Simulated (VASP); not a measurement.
Method: PBE GGA, VASP's PBE PAW potentials (set 64) (plane waves; VASP).

Input for VASP

File POSCAR:
```
TiN
4.240
  0.0000000000   0.5000000000   0.5000000000
  0.5000000000   0.0000000000   0.5000000000
  0.5000000000   0.5000000000   0.0000000000
Ti N
1 1
Cart
  0.0000000000   0.0000000000   0.0000000000
  0.5000000000   0.5000000000   0.5000000000
```

KPOINTS:
```
Automatic
0
G
  11 11 11
0 0 0
```

**INCAR**
```
# general
SYSTEM  = TiN
PREC    = Accurate
ENCUT   = 520
LREAL   = .FALSE.
LASPH   = .TRUE.

# electronic loop
EDIFF   = 1E-6
NELM    = 100
ALGO    = Normal
LMAXMIX = 4

# smearing
ISMEAR  = 1
SIGMA   = 0.1

# functional
GGA     = PE

# ions
ISIF    = 2

# output
LWAVE   = .FALSE.
LCHARG  = .FALSE.
```

POTCAR, in this order: Ti_sv N (PBE.64 set). Program: vasp_std.

Problem. What does the run give for the energy per atom (σ→0), pressure, band gap (on the k-mesh)?

Solution. 
| Item | Result |
|---|---|
| energy per atom (σ→0) | -9.814 eV/atom |
| band gap (on the k-mesh) | none (metal, semimetal or under 0.01 eV) |
| pressure | 18.3 kbar |

OSZICAR:
```
...
DAV:   8    -0.197262890214E+02   -0.65233E-01   -0.10762E+00  1520   0.150E+01    0.346E+00
DAV:   9    -0.196331680661E+02    0.93121E-01   -0.24528E-01  1480   0.755E+00    0.111E+00
DAV:  10    -0.196287395536E+02    0.44285E-02   -0.68131E-02  1464   0.381E+00    0.457E-01
DAV:  11    -0.196277378277E+02    0.10017E-02   -0.57423E-03  1576   0.993E-01    0.142E-01
DAV:  12    -0.196276494431E+02    0.88385E-04   -0.11519E-03  1752   0.539E-01    0.475E-02
DAV:  13    -0.196276263286E+02    0.23115E-04   -0.20923E-04  1696   0.207E-01    0.141E-02
DAV:  14    -0.196276257907E+02    0.53784E-06   -0.91189E-06  1552   0.373E-02
   1 F= -.19627626E+02 E0= -.19627128E+02  d E =-.149262E-02
```

The compound is TiN in the rock salt structure. The cell was not relaxed at this level. The electron count is odd and the run is not spin-polarised, which forces a metal.
